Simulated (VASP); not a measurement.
Input:

```xyz
64
Lattice="10.9371 0.0000 0.0000 0.0000 10.9371 0.0000 0.0000 0.0000 10.9371" Properties=species:S:1:pos:R:3 pbc="T T T"
Si     5.4685     0.0000     0.0000
Si     6.8357     1.3671     1.3671
Si     8.2028     2.7343     0.0000
Si     9.5699     4.1014     1.3671
Si     8.2028     0.0000     2.7343
Si     9.5699     1.3671     4.1014
Si     0.0000     0.0000     0.0000
Si     1.3671     1.3671     1.3671
Si     2.7343     2.7343     0.0000
Si     4.1014     4.1014     1.3671
Si     5.4685     5.4685     0.0000
Si     6.8357     6.8357     1.3671
Si     8.2028     8.2028     0.0000
Si     9.5699     9.5699     1.3671
Si     2.7343     0.0000     2.7343
Si     4.1014     1.3671     4.1014
Si     5.4685     2.7343     2.7343
Si     6.8404     4.1485     4.1414
Si     8.2028     5.4685     2.7343
Si     9.5699     6.8357     4.1014
Si     5.4685     0.0000     5.4685
Si     6.8357     1.3671     6.8357
Si     8.2028     2.7343     5.4685
Si     9.5699     4.1014     6.8357
Si     8.2028     0.0000     8.2028
Si     9.5699     1.3671     9.5699
Si     0.0000     5.4685     0.0000
Si     1.3671     6.8357     1.3671
Si     2.7343     8.2028     0.0000
Si     4.1014     9.5699     1.3671
Si     0.0000     2.7343     2.7343
Si     1.3671     4.1014     4.1014
Si     2.7343     5.4685     2.7343
Si     4.1121     6.8549     4.1055
Si     5.4685     8.2028     2.7343
Si     6.8357     9.5699     4.1014
Si     0.0000     0.0000     5.4685
Si     1.3671     1.3671     6.8357
Si     2.7343     2.7343     5.4685
Si     4.1136     4.1486     6.8524
Si     6.8117     6.7944     6.8532
Si     8.2028     8.2028     5.4685
Si     9.5699     9.5699     6.8357
Si     2.7343     0.0000     8.2028
Si     4.1014     1.3671     9.5699
Si     5.4685     2.7343     8.2028
Si     6.8357     4.1014     9.5699
Si     8.2028     5.4685     8.2028
Si     9.5699     6.8357     9.5699
Si     0.0000     8.2028     2.7343
Si     1.3671     9.5699     4.1014
Si     0.0000     5.4685     5.4685
Si     1.3671     6.8357     6.8357
Si     2.7343     8.2028     5.4685
Si     4.1014     9.5699     6.8357
Si     0.0000     2.7343     8.2028
Si     1.3671     4.1014     9.5699
Si     2.7343     5.4685     8.2028
Si     4.1014     6.8357     9.5699
Si     5.4685     8.2028     8.2028
Si     6.8357     9.5699     9.5699
Si     0.0000     8.2028     8.2028
Si     1.3671     9.5699     9.5699
Sb     5.4632     5.4408     5.5074
```
Cell charge -2.

These are PBE GGA, VASP's PBE PAW potentials (set 64) (plane waves; VASP) values and carry that method's errors. Run with PREC = Normal, LREAL = Auto, ISYM = 0, NELECT = 259.0, EDIFF = 1E-5, 400 eV cut-off, 1×1×1 Γ-centred mesh, Gaussian smearing of 0.050 eV, potentials Si Sb. Starting moments (MAGMOM): 64*0.0156. The cell's moment is fixed (NUPDOWN = 1).

The cell is charged, with a uniform compensating background. The supercell is sampled at Γ alone, which is coarse: total energies, pressure and levels can be off, energies of defects by several tenths of an eV.

**Question.** The ions are relaxed. Which structure does the run end with?

**Answer.** 
```xyz
64
Lattice="10.9371 0.0000 0.0000 0.0000 10.9371 0.0000 0.0000 0.0000 10.9371" Properties=species:S:1:pos:R:3 pbc="T T T"
Si     5.4697    10.9352     0.0063
Si     6.8457     1.3670     1.3697
Si     8.2013     2.7365     0.0104
Si     9.5703     4.0911     1.3691
Si     8.2019     0.0005     2.7322
Si     9.5709     1.3680     4.0916
Si     0.0016    10.9336     0.0037
Si     1.3773     1.3770     1.3771
Si     2.7337     2.7381     0.0016
Si     4.0931     4.0929     1.3735
Si     5.4700     5.4646     0.0053
Si     6.8447     6.8451     1.3700
Si     8.2012     8.2062    10.9366
Si     9.5603     9.5601     1.3773
Si     2.7335    10.9329     2.7321
Si     4.0941     1.3747     4.0938
Si     5.4640     2.7122     2.7038
Si     6.9812     3.9631     3.9591
Si     8.2322     5.4779     2.7011
Si     9.5671     6.8462     4.0939
Si     5.4701    10.9341     5.4730
Si     6.8443     1.3721     6.8442
Si     8.2312     2.7094     5.4833
Si     9.5677     4.0920     6.8460
Si     8.2001    10.9306     8.1988
Si     9.5594     1.3774     9.5598
Si     0.0005     5.4657     0.0068
Si     1.3666     6.8461     1.3686
Si     2.7313     8.2078     0.0107
Si     4.0906     9.5722     1.3686
Si    10.9366     2.7380     2.7317
Si     1.3727     4.0937     4.0931
Si     2.7046     5.4570     2.7026
Si     3.9608     6.9813     3.9593
Si     5.4822     8.2380     2.7004
Si     6.8454     9.5666     4.0944
Si    10.9370    10.9334     5.4723
Si     1.3659     1.3651     6.8456
Si     2.7017     2.7081     5.4649
Si     3.9451     3.9519     6.9930
Si     6.9815     6.9820     6.9859
Si     8.2293     8.2343     5.4650
Si     9.5687     9.5701     6.8461
Si     2.7333     0.0011     8.1998
Si     4.0919     1.3670     9.5720
Si     5.4809     2.7079     8.2311
Si     6.8453     4.0915     9.5692
Si     8.2324     5.4528     8.2315
Si     9.5714     6.8459     9.5712
Si     0.0065     8.2075     2.7315
Si     1.3671     9.5729     4.0910
Si     0.0019     5.4646     5.4728
Si     1.3697     6.8462     6.8438
Si     2.7028     8.2379     5.4827
Si     4.0929     9.5668     6.8455
Si     0.0067     2.7374     8.2002
Si     1.3649     4.0917     9.5748
Si     2.6976     5.4793     8.2347
Si     4.0923     6.8469     9.5694
Si     5.4604     8.2380     8.2316
Si     6.8458     9.5730     9.5723
Si    10.9343     8.2065     8.1991
Si     1.3773     9.5600     9.5599
Sb     5.4650     5.4603     5.4861
```
Cell charge -2. The cell ends with 1.00 μB, on the first 30 sites 0.00 0.00 0.00 0.00 0.00 0.01 0.00 0.00 0.00 0.00 0.00 0.00 0.00 0.00 0.00 0.01 0.00 0.00 0.00 0.01 0.00 0.00 0.00 0.00 0.00 0.01 0.00 0.00 0.00 0.00 μB.

**Question.** How much energy does the relaxation gain?

**Answer.** The energy (σ→0) changes by -29.0 meV/atom, in 11 ionic steps.

The cell is a supercell with a defect, built from Si (diamond): Sb_Si, charge -2. Antimony is a shallow donor in silicon, so the added electrons fill conduction-band states of the host rather than a level bound at the defect: this is not a charge state that the isolated defect takes.
